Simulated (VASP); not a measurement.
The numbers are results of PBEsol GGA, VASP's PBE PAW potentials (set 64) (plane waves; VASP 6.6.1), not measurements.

Input for VASP

**INCAR**
```
SYSTEM = HfC
PREC = Accurate; ENCUT = 520; LREAL = .FALSE.
LASPH = .TRUE.; ICHARG = 11
EDIFF = 1E-7; NELM = 100; ALGO = Normal
LMAXMIX = 6
ISMEAR = 0; SIGMA = 0.05
GGA = PS
LWAVE = .FALSE.; LCHARG = .FALSE.; LORBIT = 11
```

POSCAR:
```
HfC
1
    2.8645480782    -0.0000000000    -0.0000000000
   -0.0000000000     2.8645480782    -0.0000000000
   -0.0000000000    -0.0000000000     2.8645480782
Hf C
1 1
Direct
  0.0000000000   0.0000000000   0.0000000000
  0.5000000000   0.5000000000   0.5000000000
```

File KPOINTS:
```
k-points along high-symmetry lines
15
Line-mode
Reciprocal
  0.000000   0.000000   0.000000 ! GAMMA
  0.000000   0.500000   0.000000 ! X

  0.000000   0.500000   0.000000 ! X
  0.500000   0.500000   0.000000 ! M

  0.500000   0.500000   0.000000 ! M
  0.000000   0.000000   0.000000 ! GAMMA

  0.000000   0.000000   0.000000 ! GAMMA
  0.500000   0.500000   0.500000 ! R

  0.500000   0.500000   0.500000 ! R
  0.000000   0.500000   0.000000 ! X

  0.500000   0.500000   0.500000 ! R
  0.500000   0.500000   0.000000 ! M
```

POTCAR, in this order: Hf_pv C (PBE.64 set). Program: vasp_std. Read from the step before: CHGCAR.

Output of the run:

OUTCAR:
```
 ion  position               nearest neighbor table
   1  0.000  0.000  0.000-   2 2.48   2 2.48   2 2.48   2 2.48   2 2.48   2 2.48   2 2.48   2 2.48
  LATTYP: Found a simple cubic cell.
 ALAT       =     2.8645480782
 Subroutine PRICEL returns:
 Original cell was already a primitive cell.
 Subroutine GETGRP returns: Found 48 space group operations
The static configuration has the point symmetry O_h .
The dynamic configuration has the point symmetry O_h .
 Subroutine INISYM returns: Found 48 space group operations
   k-points           NKPTS =     90   k-points in BZ     NKDIM =     90   number of bands    NBANDS=     11
   number of dos      NEDOS =    301   number of ions     NIONS =      2
   total plane-waves  NPLWV =  13824
   dimension x,y,z NGX =    24 NGY =   24 NGZ =   24
   dimension x,y,z NGXF=    48 NGYF=   48 NGZF=   48
   ions per type =               1   1
   PREC   = accura    normal or accurate (medium, high low for compatibility)
   ISTART =      0    job   : 0-new  1-cont  2-samecut
   ICHARG =     11    charge: 1-file 2-atom 10-const
   ISPIN  =      1    spin polarized calculation?
   LNONCOLLINEAR =      F non collinear calculations
   LSORBIT =      F    spin-orbit coupling
   INIWAV =      1    electr: 0-lowe 1-rand  2-diag
   ENCUT  =  520.0 eV  38.22 Ry    6.18 a.u.   5.33  5.33  5.33*2*pi/ulx,y,z
   NELM   =    100;   NELMIN=  2; NELMDL= -5     # of ELM steps
...
```

File OSZICAR:
```
       N       E                     dE             d eps       ncg     rms          rms(c)
DAV:   1     0.226049595511E+02    0.22605E+02   -0.79738E+03  1980   0.122E+03
DAV:   2    -0.195583381466E+02   -0.42163E+02   -0.40113E+02  2448   0.215E+02
DAV:   3    -0.208223752142E+02   -0.12640E+01   -0.12358E+01  2577   0.279E+01
DAV:   4    -0.208370205306E+02   -0.14645E-01   -0.14597E-01  2521   0.285E+00
DAV:   5    -0.208372721020E+02   -0.25157E-03   -0.25150E-03  2523   0.275E-01
DAV:   6    -0.208372811620E+02   -0.90601E-05   -0.90593E-05  2580   0.352E-02
DAV:   7    -0.208372813907E+02   -0.22866E-06   -0.22777E-06  2487   0.510E-03
DAV:   8    -0.208372813992E+02   -0.84940E-08   -0.86048E-08  2075   0.810E-04
   1 F= -.20837281E+02 E0= -.20835907E+02  d E =-.274903E-02
```

**OUTCAR**
```
 val. band max:        6.8114206312   @ k =   0.5000   0.5000   0.1429

 cond. band min:       6.8240552181   @ k =   0.2857   0.2857   0.0000



 k-point     1 :       0.0000    0.0000    0.0000
  band No.  band energies     occupation
      1     -23.0092      2.00000
      2     -23.0092      2.00000
      3     -23.0092      2.00000
      4      -6.1964      2.00000
      5       4.7016      2.00000
      6       4.7016      2.00000
      7       7.9167      0.00000
      8       7.9167      0.00000
      9       7.9167      0.00000
     10      13.1309      0.00000
     11      13.1309      0.00000

 k-point     2 :       0.0000    0.0357    0.0000
  band No.  band energies     occupation
      1     -23.0255      2.00000
      2     -23.0077      2.00000
      3     -23.0077      2.00000
      4      -6.1668      2.00000
      5       4.6917      2.00000
      6       4.7144      2.00000
      7       7.8794      0.00000
      8       7.8794      0.00000
      9       7.8932      0.00000
     10      13.1578      0.00000
     11      13.1605      0.00000

 k-point     3 :       0.0000    0.0714    0.0000
  band No.  band energies     occupation
      1     -23.0734      2.00000
      2     -23.0034      2.00000
      3     -23.0034      2.00000
      4      -6.0790      2.00000
      5       4.6464      2.00000
      6       4.7524      2.00000
      7       7.7718      0.00000
      8       7.7718      0.00000
      9       7.8519      0.00000
     10      13.1587      0.00000
     11      13.2466      0.00000

 k-point     4 :       0.0000    0.1071    0.0000
  band No.  band energies     occupation
      1     -23.1497      2.00000
      2     -22.9965      2.00000
      3     -22.9965      2.00000
      4      -5.9355      2.00000
      5       4.5255      2.00000
      6       4.8147      2.00000
      7       7.6048      0.00000
      8       7.6048      0.00000
      9       7.8648      0.00000
     10      13.1967      0.00000
...
```

The density is held fixed in this step, so its total energy and stress have no physical meaning. The crystal is a metal in this calculation: bands cross the Fermi level, and the "val. band max" and "cond. band min" are only the sampled levels next to it, not the edges of a gap. The Fermi level and occupations here come from the points on the path alone; the proper Fermi level is that of the self-consistent run on a full mesh. Unless said otherwise, spin-orbit coupling is left out, though it shifts the bands of the heavy elements here.

The structure was generated: HfC was put into the CsCl type type (Pm-3m), which need not be its known phase. It was relaxed first, which changed the volume by -32 %.
